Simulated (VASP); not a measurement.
All values below come from PBE GGA with D3 dispersion (zero damping), VASP's PBE PAW potentials (set 64) (plane waves; VASP 6.6.1).

The input files of a VASP run:

### INCAR
```
! general
SYSTEM  = Ag2O
PREC    = Accurate
ENCUT   = 520
LREAL   = .FALSE.
LASPH   = .TRUE.

! electronic loop
EDIFF   = 1E-6
NELM    = 100
ALGO    = Normal
LMAXMIX = 4

! smearing
ISMEAR  = 1
SIGMA   = 0.1

! functional
GGA     = PE
IVDW    = 11

! ions
IBRION  = 2
NSW     = 60
ISIF    = 3
EDIFFG  = -0.02

! output
LWAVE   = .FALSE.
LCHARG  = .FALSE.
```

File POSCAR:
```
Ag2O
1
    4.7925364223     0.0000000000     0.0000000000
   -0.0000000000     4.7925364223     0.0000000000
    0.0000000000     0.0000000000     4.7925364223
Ag O
4 2
Direct
  0.7500000000   0.2500000000   0.7500000000
  0.2500000000   0.7500000000   0.7500000000
  0.7500000000   0.7500000000   0.2500000000
  0.2500000000   0.2500000000   0.2500000000
  0.0000000000   0.0000000000   0.0000000000
  0.5000000000   0.5000000000   0.5000000000
```

**KPOINTS**
```
Automatic mesh
0
Gamma
6 6 6
0 0 0
```

POTCAR, in this order: Ag O (PBE.64 set). Program: vasp_std.

Output of the run:

OSZICAR:
```
       N       E                     dE             d eps       ncg     rms          rms(c)
DAV:   1     0.390271841597E+03    0.39027E+03   -0.28872E+04  1320   0.163E+03
DAV:   2    -0.138109817024E+01   -0.39165E+03   -0.37885E+03  1447   0.361E+02
DAV:   3    -0.252317000195E+02   -0.23851E+02   -0.23555E+02  1513   0.865E+01
DAV:   4    -0.255432416061E+02   -0.31154E+00   -0.31102E+00  1426   0.108E+01
DAV:   5    -0.255463996642E+02   -0.31581E-02   -0.31573E-02  1559   0.103E+00    0.201E+01
DAV:   6    -0.218034397009E+02    0.37430E+01   -0.25496E+01  1629   0.364E+01    0.119E+01
DAV:   7    -0.214780240242E+02    0.32542E+00   -0.24169E+00  1481   0.127E+01    0.848E+00
DAV:   8    -0.215824592650E+02   -0.10444E+00   -0.15723E+00  1381   0.677E+00    0.396E+00
DAV:   9    -0.214584418338E+02    0.12402E+00   -0.38325E-01  1611   0.383E+00    0.875E-01
DAV:  10    -0.214570101555E+02    0.14317E-02   -0.35112E-02  1356   0.106E+00    0.233E-01
DAV:  11    -0.214569576660E+02    0.52489E-04   -0.94120E-04  1573   0.177E-01    0.140E-01
DAV:  12    -0.214569785353E+02   -0.20869E-04   -0.16917E-04  1365   0.101E-01    0.361E-02
DAV:  13    -0.214569588106E+02    0.19725E-04   -0.92016E-05  1876   0.743E-02    0.118E-02
DAV:  14    -0.214569597434E+02   -0.93286E-06   -0.10617E-05  1319   0.200E-02    0.103E-02
DAV:  15    -0.214569591987E+02    0.54477E-06   -0.32116E-06  1112   0.108E-02
   1 F= -.23259916E+02 E0= -.23260067E+02  d E =-.232599E+02
```

### OUTCAR
```
------------------------ aborting loop because EDIFF is reached ----------------------------------------
 Edisp (eV)   -1.80296
  FORCE on cell =-STRESS in cart. coord.  units (eV):
  Direction    XX          YY          ZZ          XY          YZ          ZX
  --------------------------------------------------------------------------------------
  Total      -0.03066    -0.03066    -0.03066    -0.00000     0.00000    -0.00000
  in kB      -0.44630    -0.44630    -0.44630    -0.00000     0.00000    -0.00000
  external pressure =       -0.45 kB  Pullay stress =        0.00 kB
  volume of cell :      110.08
      direct lattice vectors                 reciprocal lattice vectors
     4.792536422  0.000000000  0.000000000     0.208657778  0.000000000  0.000000000
     0.000000000  4.792536422  0.000000000     0.000000000  0.208657778  0.000000000
     0.000000000  0.000000000  4.792536422     0.000000000  0.000000000  0.208657778
  FREE ENERGIE OF THE ION-ELECTRON SYSTEM (eV)
  ---------------------------------------------------
  free  energy   TOTEN  =       -23.2599159808 eV

  energy  without entropy=      -23.2603697356  energy(sigma->0) =      -23.26006723

 reached required accuracy - stopping structural energy minimisation
```
(Selected blocks of OUTCAR.)

The compound is Ag2O in the cuprite structure. It was relaxed first. The start is the result of an earlier pass.
